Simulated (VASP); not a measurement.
Output of a VASP run:

### OUTCAR
```
 ion  position               nearest neighbor table
   1  0.250  0.250  0.250-   3 2.81   3 2.81   3 2.81   3 2.81   2 3.24   2 3.24   2 3.24   2 3.24
                             2 3.24   2 3.24
   2  0.750  0.750  0.750-   3 2.81   3 2.81   3 2.81   3 2.81   1 3.24   1 3.24   1 3.24   1 3.24
                             1 3.24   1 3.24
   3  0.000  0.000  0.000-   2 2.81   2 2.81   2 2.81   1 2.81   2 2.81   1 2.81   1 2.81   1 2.81
  LATTYP: Found a face centered cubic cell.
 ALAT       =     6.4860860000
 Subroutine PRICEL returns:
 Original cell was already a primitive cell.
 Subroutine GETGRP returns: Found 48 space group operations
The static configuration has the point symmetry O_h .
The dynamic configuration has the point symmetry O_h .
 Subroutine INISYM returns: Found 48 space group operations
 Subroutine IBZKPT returns following result:
 Found     10 irreducible k-points:

 Following reciprocal coordinates:
            Coordinates               Weight
  0.000000  0.000000  0.000000      1.000000
  0.200000  0.000000  0.000000      8.000000
  0.400000  0.000000  0.000000      8.000000
  0.200000  0.200000  0.000000      6.000000
  0.400000  0.200000  0.000000     24.000000
 -0.400000  0.200000  0.000000     24.000000
 -0.200000  0.200000  0.000000     12.000000
  0.400000  0.400000  0.000000      6.000000
 -0.400000  0.400000  0.000000     12.000000
 -0.400000  0.400000  0.200000     24.000000
   k-points           NKPTS =     10   k-points in BZ     NKDIM =     10   number of bands    NBANDS=      8
   number of dos      NEDOS =    301   number of ions     NIONS =      3
   total plane-waves  NPLWV =  21952
   dimension x,y,z NGX =    28 NGY =   28 NGZ =   28
   dimension x,y,z NGXF=    56 NGYF=   56 NGZF=   56
   ions per type =               2   1
   PREC   = accura    normal or accurate (medium, high low for compatibility)
   ISTART =      0    job   : 0-new  1-cont  2-samecut
   ICHARG =      2    charge: 1-file 2-atom 10-const
   ISPIN  =      1    spin polarized calculation?
   LNONCOLLINEAR =      F non collinear calculations
   LSORBIT =      F    spin-orbit coupling
   INIWAV =      1    electr: 0-lowe 1-rand  2-diag
   ENCUT  =  300.0 eV  22.05 Ry    4.70 a.u.   6.48  6.48  6.48*2*pi/ulx,y,z
   NELM   =    100;   NELMIN=  2; NELMDL= -5     # of ELM steps
   EDIFF  = 0.1E-05   stopping-criterion for ELM
   LREAL  =      F    real-space projection
   NLSPLINE    = F    spline interpolate recip. space projectors
   LMAXMIX     =    2 max onsite mixed and CHGCAR
   VOSKOWN=      0    Vosko Wilk Nusair interpolation
   EDIFFG = 0.1E-04   stopping-criterion for IOM
   NSW    =      0    number of steps for IOM
   NBLOCK =      1;   KBLOCK =      1    inner block; outer block
   IBRION =     -1    ionic relax: 0-MD 1-quasi-New 2-CG
   NFREE  =      0    steps in history (QN), initial steepest desc. (CG)
   ISIF   =      2    stress and relaxation
   ISYM   =      2    0-nonsym 1-usesym 2-fastsym
   TEIN   =    0.0    initial temperature
   TEBEG  =    0.0;   TEEND  =   0.0 temperature during run
   SMASS  =  -3.00    Nose mass-parameter (am)
   PSTRESS=    0.0 pullay stress
   NELECT =       8.0000    total number of electrons
   EFERMI =   0.00;   METHOD = LEGACY
   ISMEAR =    -1;   SIGMA  =   0.01  broadening in eV -4-tet -1-fermi 0-gaus
   IALGO  =     38    algorithm
   LDIAG  =      T    sub-space diagonalisation (order eigenvalues)
   IMIX   =      4    mixing-type and parameters
     AMIX     =   0.40;   BMIX     =  1.00
     AMIX_MAG =   1.60;   BMIX_MAG =  1.00
     AMIN     =   0.10
   GGA     = PE    functional components
   VOSKOWN =     0    Vosko Wilk Nusair interpolation
   LHFCALC =     F    Hartree Fock is set to
   LHFONE  =     F    Hartree Fock one center treatment
   AEXX    =    0.0000 exact exchange contribution
   IVDW    =     0    specifies the selected vdW correction
   LEPSILON=     F    determine dielectric tensor
   LRPA    =     F    only Hartree local field effects (RPA)
  energy-cutoff  :      300.00
  volume of cell :       68.22
      direct lattice vectors                 reciprocal lattice vectors
...
```

### OSZICAR
```
       N       E                     dE             d eps       ncg     rms          rms(c)
DAV:   1    -0.415256416673E+00   -0.41526E+00   -0.19742E+03   160   0.460E+02
DAV:   2    -0.924777563297E+01   -0.88325E+01   -0.82738E+01   264   0.496E+01
DAV:   3    -0.939867291862E+01   -0.15090E+00   -0.15090E+00   216   0.754E+00
DAV:   4    -0.939913066110E+01   -0.45774E-03   -0.45774E-03   248   0.480E-01
DAV:   5    -0.939913211509E+01   -0.14540E-05   -0.14540E-05   224   0.175E-02    0.350E+00
DAV:   6    -0.888947806356E+01    0.50965E+00   -0.13231E+00   176   0.470E+00    0.194E+00
DAV:   7    -0.882107827722E+01    0.68400E-01   -0.40709E-01   184   0.282E+00    0.902E-01
DAV:   8    -0.882098116017E+01    0.97117E-04   -0.12354E-02   160   0.789E-01    0.226E-01
DAV:   9    -0.882098341712E+01   -0.22569E-05   -0.17484E-04   264   0.991E-02    0.164E-01
DAV:  10    -0.882109363173E+01   -0.11021E-03   -0.28574E-04   184   0.941E-02    0.751E-02
DAV:  11    -0.882108526812E+01    0.83636E-05   -0.12952E-05   200   0.186E-02    0.401E-02
DAV:  12    -0.882108288557E+01    0.23826E-05   -0.17956E-05   168   0.196E-02    0.602E-03
DAV:  13    -0.882108298260E+01   -0.97028E-07   -0.47818E-07   128   0.465E-03
   1 F= -.88210830E+01 E0= -.88210830E+01  d E =-.156096E-10
```

OUTCAR:
```
------------------------ aborting loop because EDIFF is reached ----------------------------------------
  FORCE on cell =-STRESS in cart. coord.  units (eV):
  Direction    XX          YY          ZZ          XY          YZ          ZX
  --------------------------------------------------------------------------------------
  Total       -1.2480562     -1.2480562     -1.2480562      0.0000000     -0.0000000      0.0000000
  in kB      -29.3127533    -29.3127533    -29.3127533      0.0000000     -0.0000000      0.0000000
  external PRESSURE =     -29.3127533 kB  Pullay stress =       0.0000000 kB
  volume of cell :       68.22
      direct lattice vectors                 reciprocal lattice vectors
     0.000000000  3.243043000  3.243043000    -0.154176186  0.154176186  0.154176186
     3.243043000  0.000000000  3.243043000     0.154176186 -0.154176186  0.154176186
     3.243043000  3.243043000  0.000000000     0.154176186  0.154176186 -0.154176186
  FREE ENERGIE OF THE ION-ELECTRON SYSTEM (eV)
  ---------------------------------------------------
  free  energy   TOTEN  =        -8.8210829826 eV

  energy  without entropy=       -8.8210829826  energy(sigma->0) =       -8.82108298
```
(Selected blocks of OUTCAR.)

File POSCAR:
```
Mg2Si
1
    0.0000000000     3.2430430000     3.2430430000
    3.2430430000     0.0000000000     3.2430430000
    3.2430430000     3.2430430000     0.0000000000
Mg Si
2 1
Direct
  0.2500000000   0.2500000000   0.2500000000
  0.7500000000   0.7500000000   0.7500000000
  0.0000000000   0.0000000000   0.0000000000
```

Q: Reconstruct the remaining input files.

A: Several could match; the one computed here: the input of the run itself, PBE GGA, plane waves, VASP's PBE PAW potentials (set 64).

**KPOINTS**
```
Automatic mesh
0
G
5 5 5
```

INCAR:
```
SYSTEM = Mg2Si
PREC = Accurate; ENCUT = 300; LREAL = .FALSE.
LASPH = .TRUE.
EDIFF = 1E-6; NELM = 100; ALGO = Normal
ISMEAR = -1; SIGMA = 0.01
GGA = PE
ISIF = 2
LWAVE = .FALSE.; LCHARG = .FALSE.
```

POTCAR, in this order: Mg Si (PBE.64 set). Program: vasp_std.

The structure comes from a computed database's Mg2Si entry; how it stands against other phases isn't given here. The cell was not relaxed at this level. The run is one of a series of settings (KPOINTS 5×5×5 Γ-centred mesh against the base run), some of them coarse on purpose.
